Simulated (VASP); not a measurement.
These are PBE GGA, VASP's PBE PAW potentials (set 64) (plane waves; VASP) values and carry that method's errors.

A VASP calculation is set up with these files.

POSCAR:
```
PbI2
1
    2.3626128667    -4.0921656960     0.0000000000
    2.3626128667     4.0921656960     0.0000000000
    0.0000000000     0.0000000000     7.7475447980
Pb I
1 2
Direct
  0.0000000000   0.0000000000   0.0000000000
  0.3333330000   0.6666670000   0.2424428455
  0.6666670000   0.3333330000   0.7575571545
```

**INCAR**
```
SYSTEM = PbI2
PREC = Accurate
ENCUT = 480
EDIFF = 1E-7
NELM = 100
ALGO = Normal
LREAL = .FALSE.
LASPH = .TRUE.
ISMEAR = 0
SIGMA = 0.05
GGA = PE
LMAXMIX = 4
LWAVE = .FALSE.
LCHARG = .FALSE.
ISIF = 2
IBRION = 2
NSW = 30
EDIFFG = -0.01
```

File KPOINTS:
```
Automatic
0
gamma
6 6 4
0 0 0
```

POTCAR, in this order: Pb_d I (PBE.64 set). Program: vasp_std.

Output

**OSZICAR**
```
       N       E                     dE             d eps       ncg     rms          rms(c)
DAV:   1     0.223566827247E+03    0.22357E+03   -0.11118E+04   864   0.125E+03
DAV:   2     0.104597340077E+02   -0.21311E+03   -0.20843E+03  1036   0.308E+02
DAV:   3    -0.822946366892E+01   -0.18689E+02   -0.18580E+02  1108   0.100E+02
DAV:   4    -0.886622131419E+01   -0.63676E+00   -0.63593E+00  1220   0.249E+01
DAV:   5    -0.887487865543E+01   -0.86573E-02   -0.86568E-02  1058   0.227E+00    0.302E+00
DAV:   6    -0.861839926706E+01    0.25648E+00   -0.65049E-01  1086   0.539E+00    0.205E+00
DAV:   7    -0.860856706453E+01    0.98322E-02   -0.22787E-01  1018   0.239E+00    0.110E+00
DAV:   8    -0.861230591628E+01   -0.37389E-02   -0.29130E-02   894   0.161E+00    0.218E-01
DAV:   9    -0.861207723182E+01    0.22868E-03   -0.56483E-03   930   0.576E-01    0.927E-02
DAV:  10    -0.861223927416E+01   -0.16204E-03   -0.60636E-04   942   0.194E-01    0.342E-02
DAV:  11    -0.861227709275E+01   -0.37819E-04   -0.87420E-05   944   0.557E-02    0.146E-02
DAV:  12    -0.861227686224E+01    0.23051E-06   -0.16086E-05  1082   0.233E-02    0.569E-03
DAV:  13    -0.861227725734E+01   -0.39511E-06   -0.19979E-06   924   0.778E-03    0.530E-03
DAV:  14    -0.861227724040E+01    0.16939E-07   -0.31537E-07   844   0.368E-03
   1 F= -.86122772E+01 E0= -.86122772E+01  d E =-.861228E+01
       N       E                     dE             d eps       ncg     rms          rms(c)
DAV:   1    -0.861394417910E+01   -0.16669E-02   -0.80198E-02   872   0.113E+00    0.101E-01
DAV:   2    -0.861422539106E+01   -0.28121E-03   -0.31763E-03   906   0.304E-01    0.308E-02
DAV:   3    -0.861422283524E+01    0.25558E-05   -0.69155E-05  1026   0.609E-02    0.252E-02
DAV:   4    -0.861422120704E+01    0.16282E-05   -0.81508E-06   944   0.160E-02    0.122E-02
DAV:   5    -0.861422171559E+01   -0.50855E-06   -0.26494E-06   956   0.861E-03    0.242E-03
DAV:   6    -0.861422194396E+01   -0.22837E-06   -0.28137E-07   794   0.326E-03    0.232E-03
DAV:   7    -0.861422196263E+01   -0.18674E-07   -0.19958E-08   462   0.118E-03
   2 F= -.86142220E+01 E0= -.86142220E+01  d E =-.194472E-02
       N       E                     dE             d eps       ncg     rms          rms(c)
DAV:   1    -0.861573798273E+01   -0.15160E-02   -0.72127E-01   872   0.340E+00    0.307E-01
DAV:   2    -0.861825959758E+01   -0.25216E-02   -0.28503E-02   906   0.908E-01    0.910E-02
DAV:   3    -0.861823649869E+01    0.23099E-04   -0.62084E-04  1030   0.184E-01    0.745E-02
DAV:   4    -0.861821663047E+01    0.19868E-04   -0.72209E-05   946   0.475E-02    0.362E-02
DAV:   5    -0.861821731756E+01   -0.68710E-06   -0.23850E-05   952   0.256E-02    0.733E-03
DAV:   6    -0.861821823973E+01   -0.92217E-06   -0.24809E-06   890   0.975E-03    0.632E-03
DAV:   7    -0.861821833872E+01   -0.98989E-07   -0.20578E-07   690   0.280E-03
   3 F= -.86182183E+01 E0= -.86182183E+01  d E =-.594110E-02
       N       E                     dE             d eps       ncg     rms          rms(c)
DAV:   1    -0.860772390114E+01    0.10494E-01   -0.28821E+00   864   0.680E+00    0.633E-01
DAV:   2    -0.861788268269E+01   -0.10159E-01   -0.11466E-01   900   0.181E+00    0.180E-01
DAV:   3    -0.861780275720E+01    0.79925E-04   -0.24739E-03  1034   0.373E-01    0.147E-01
DAV:   4    -0.861771522452E+01    0.87533E-04   -0.28933E-04   936   0.952E-02    0.720E-02
DAV:   5    -0.861771452131E+01    0.70321E-06   -0.94582E-05   962   0.497E-02    0.154E-02
DAV:   6    -0.861771703198E+01   -0.25107E-05   -0.87467E-06   896   0.192E-02    0.103E-02
DAV:   7    -0.861771738088E+01   -0.34890E-06   -0.10249E-06   962   0.610E-03    0.722E-03
DAV:   8    -0.861771774806E+01   -0.36717E-06   -0.35685E-07   690   0.407E-03    0.624E-04
DAV:   9    -0.861771776931E+01   -0.21255E-07   -0.41979E-08   522   0.169E-03
   4 F= -.86177178E+01 E0= -.86177178E+01  d E =-.544053E-02
       N       E                     dE             d eps       ncg     rms          rms(c)
DAV:   1    -0.861635839556E+01    0.13594E-02   -0.85859E-01   864   0.372E+00    0.323E-01
DAV:   2    -0.861949119261E+01   -0.31328E-02   -0.35117E-02   904   0.101E+00    0.102E-01
DAV:   3    -0.861945143077E+01    0.39762E-04   -0.75907E-04  1026   0.201E-01    0.845E-02
DAV:   4    -0.861942286392E+01    0.28567E-04   -0.90737E-05   960   0.527E-02    0.408E-02
DAV:   5    -0.861941866299E+01    0.42009E-05   -0.27963E-05   976   0.288E-02    0.805E-03
DAV:   6    -0.861941852624E+01    0.13675E-06   -0.30324E-06   926   0.103E-02    0.857E-03
DAV:   7    -0.861941851717E+01    0.90690E-08   -0.15017E-07   642   0.258E-03
   5 F= -.86194185E+01 E0= -.86194185E+01  d E =-.714128E-02
```

OUTCAR:
```
------------------------ aborting loop because EDIFF is reached ----------------------------------------
  FORCE on cell =-STRESS in cart. coord.  units (eV):
  Direction    XX          YY          ZZ          XY          YZ          ZX
  --------------------------------------------------------------------------------------
  Total       -0.2271805     -0.2271805     -0.0028405     -0.0000000     -0.0000000     -0.0000000
  in kB       -2.4296394     -2.4296396     -0.0303781     -0.0000000     -0.0000000     -0.0000000
  external PRESSURE =      -1.6298857 kB  Pullay stress =       0.0000000 kB
  volume of cell :      149.81
      direct lattice vectors                 reciprocal lattice vectors
     2.362612867 -4.092165696  0.000000000     0.211630101 -0.122184691  0.000000000
     2.362612867  4.092165696  0.000000000     0.211630101  0.122184691  0.000000000
     0.000000000  0.000000000  7.747544798     0.000000000  0.000000000  0.129073148
  FREE ENERGIE OF THE ION-ELECTRON SYSTEM (eV)
  ---------------------------------------------------
  free  energy   TOTEN  =        -8.6194185172 eV

  energy  without entropy=       -8.6194185172  energy(sigma->0) =       -8.61941852

 reached required accuracy - stopping structural energy minimisation
```
(Selected blocks of OUTCAR.)

CONTCAR:
```
PbI2
   1.00000000000000
     2.3626128667000001   -4.0921656960000004    0.0000000000000000
     2.3626128667000001    4.0921656960000004    0.0000000000000000
     0.0000000000000000    0.0000000000000000    7.7475447979999998
  Pb              I
     1     2
Direct
     0.0000000000000000    0.0000000000000000    0.0000000000000000
     0.3333330000000032    0.6666669999999968    0.2362786189083279
     0.6666669999999968    0.3333330000000032    0.7637213810916721
```

### OUTCAR
```
 val. band max:        0.9241081530   @ k =   0.3333   0.3333   0.5000

 cond. band min:       3.2991766337   @ k =   0.0000   0.0000   0.5000


 Fermi energy:         1.2080813551

 k-point     1 :       0.0000    0.0000    0.0000
  band No.  band energies     occupation
      1     -14.9959      2.00000
      2     -14.9958      2.00000
      3     -14.9944      2.00000
      4     -14.9827      2.00000
      5     -14.9827      2.00000
      6     -10.6559      2.00000
      7     -10.1337      2.00000
      8      -5.5870      2.00000
      9       0.1565      2.00000
     10       0.1566      2.00000
     11       0.2419      2.00000
     12       0.3442      2.00000
     13       0.3442      2.00000
     14       0.4083      2.00000
     15       3.4195      0.00000
     16       4.3365      0.00000
     17       4.3365      0.00000
     18       6.9481      0.00000

 k-point     2 :       0.1667    0.0000    0.0000
  band No.  band energies     occupation
      1     -15.0030      2.00000
      2     -14.9950      2.00000
      3     -14.9924      2.00000
      4     -14.9830      2.00000
      5     -14.9804      2.00000
      6     -10.5575      2.00000
      7     -10.0903      2.00000
      8      -5.7013      2.00000
      9      -0.6777      2.00000
     10      -0.1617      2.00000
     11      -0.1495      2.00000
     12       0.4262      2.00000
     13       0.4350      2.00000
     14       0.8243      2.00000
     15       3.8408      0.00000
     16       4.3420      0.00000
     17       4.5519      0.00000
     18       7.6257      0.00000

 k-point     3 :       0.3333    0.0000    0.0000
  band No.  band energies     occupation
      1     -15.0173      2.00000
      2     -14.9947      2.00000
      3     -14.9901      2.00000
      4     -14.9821      2.00000
      5     -14.9746      2.00000
      6     -10.3225      2.00000
      7     -10.0197      2.00000
      8      -5.9783      2.00000
      9      -1.3144      2.00000
...
```

Without a dispersion term in the relaxation, distances and binding between the weakly bound layers, chains or molecules are unreliable, and so is what depends on them. Unless said otherwise, spin-orbit coupling is left out, though it shifts the bands of the heavy elements here.

The compound is PbI2 in the 1T layered structure. This cell was strained or had an atom moved on purpose. Symmetry was kept, so distortions that lower it aren't found.
